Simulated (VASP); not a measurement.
Level of theory: LDA (Ceperley-Alder, Perdew-Zunger), VASP's LDA PAW potentials (set 64) (plane waves; VASP).

VASP ran on this input.

KPOINTS:
```
Automatic
0
gamma
 7 7 5
```

**POSCAR**
```
HgTe
1
    4.4280498504     0.0000000000     0.0000000000
    0.0000000000     4.4280498504     0.0000000000
    0.0000000000     0.0000000000     6.7036731731
Hg Te
2 2
Direct
  0.0000000000   0.0000000000   0.0000000000
  0.5000000000   0.5000000000   0.5000000000
  0.5000000000   0.0000000000   0.2500000000
  0.0000000000   0.5000000000   0.7500000000
```

INCAR:
```
EDIFF  =  1E-6
NELM  =  100
LATTICE_CONSTRAINTS  =  .FALSE. .FALSE. .TRUE.
ALGO  =  Normal
ENCUT  =  500
NSW  =  30
LMAXMIX  =  6   # l cut-off of mixed one-centre charges
ISMEAR  =  1
LASPH  =  T
LCHARG  =  F
IBRION  =  2   # conjugate gradients
LREAL  =  F   # projection in real space or not
SIGMA  =  0.1   # width (eV)
PREC  =  Accurate
SYSTEM  =  HgTe
EDIFFG  =  -0.01   # ionic stop
LWAVE  =  F
ISIF  =  3   # ions, shape and volume
```

POTCAR, in this order: Hg Te (LDA.64 set). Program: vasp_std.

Output

**OSZICAR**
```
       N       E                     dE             d eps       ncg     rms          rms(c)
DAV:   1     0.239828560048E+03    0.23983E+03   -0.15676E+04  1320   0.138E+03
DAV:   2     0.298786634635E+01   -0.23684E+03   -0.23049E+03  1434   0.320E+02
DAV:   3    -0.103220676841E+02   -0.13310E+02   -0.13246E+02  1584   0.747E+01
DAV:   4    -0.105110419433E+02   -0.18897E+00   -0.18880E+00  1628   0.822E+00
DAV:   5    -0.105130389283E+02   -0.19970E-02   -0.19969E-02  1630   0.862E-01    0.119E+01
DAV:   6    -0.100713275142E+02    0.44171E+00   -0.11864E+00  1422   0.130E+01    0.893E+00
DAV:   7    -0.100506949975E+02    0.20633E-01   -0.40966E-01  1380   0.396E+00    0.268E+00
DAV:   8    -0.100421864249E+02    0.85086E-02   -0.58490E-02  1368   0.264E+00    0.100E+00
DAV:   9    -0.100421215900E+02    0.64835E-04   -0.47370E-03  1524   0.684E-01    0.308E-01
DAV:  10    -0.100419600044E+02    0.16159E-03   -0.63799E-04  1466   0.248E-01    0.530E-02
DAV:  11    -0.100419606203E+02   -0.61588E-06   -0.22084E-04  1374   0.129E-01    0.518E-02
DAV:  12    -0.100419582171E+02    0.24032E-05   -0.11592E-05  1528   0.313E-02    0.423E-02
DAV:  13    -0.100419563179E+02    0.18992E-05   -0.69094E-06  1368   0.155E-02    0.180E-02
DAV:  14    -0.100419560879E+02    0.23000E-06   -0.20659E-06   704   0.144E-02
   1 F= -.10041956E+02 E0= -.10041890E+02  d E =-.100420E+02
```

**OUTCAR**
```
------------------------ aborting loop because EDIFF is reached ----------------------------------------
  FORCE on cell =-STRESS in cart. coord.  units (eV):
  Direction    XX          YY          ZZ          XY          YZ          ZX
  --------------------------------------------------------------------------------------
  Total        1.0754491      1.0754491     -0.0036788      0.0000000      0.0000000      0.0000000
  in kB       13.1087902     13.1087902     -0.0448413      0.0000000      0.0000000      0.0000000
  external PRESSURE =       8.7242464 kB  Pullay stress =       0.0000000 kB
  volume of cell :      131.44
      direct lattice vectors                 reciprocal lattice vectors
     4.428049850  0.000000000  0.000000000     0.225833049  0.000000000  0.000000000
     0.000000000  4.428049850  0.000000000     0.000000000  0.225833049  0.000000000
     0.000000000  0.000000000  6.703673173     0.000000000  0.000000000  0.149171950
 POSITION                                       TOTAL-FORCE (eV/Angst)
 -----------------------------------------------------------------------------------
      0.00000      0.00000      0.00000        -0.000000     -0.000000     -0.000000
      2.21402      2.21402      3.35184         0.000000     -0.000000      0.000000
      2.21402      0.00000      1.67592        -0.000000      0.000000     -0.000000
      0.00000      2.21402      5.02775        -0.000000      0.000000     -0.000000
 -----------------------------------------------------------------------------------
    total drift:                                0.000000      0.000000     -0.000000
  FREE ENERGIE OF THE ION-ELECTRON SYSTEM (eV)
  ---------------------------------------------------
  free  energy   TOTEN  =       -10.0419560879 eV

  energy  without entropy=      -10.0417590541  energy(sigma->0) =      -10.04189041

 reached required accuracy - stopping structural energy minimisation
```
(Selected blocks of OUTCAR.)

The compound is HgTe in the zinc blende structure. This cell is a film held at an in-plane strain of -3 % and -3 %.
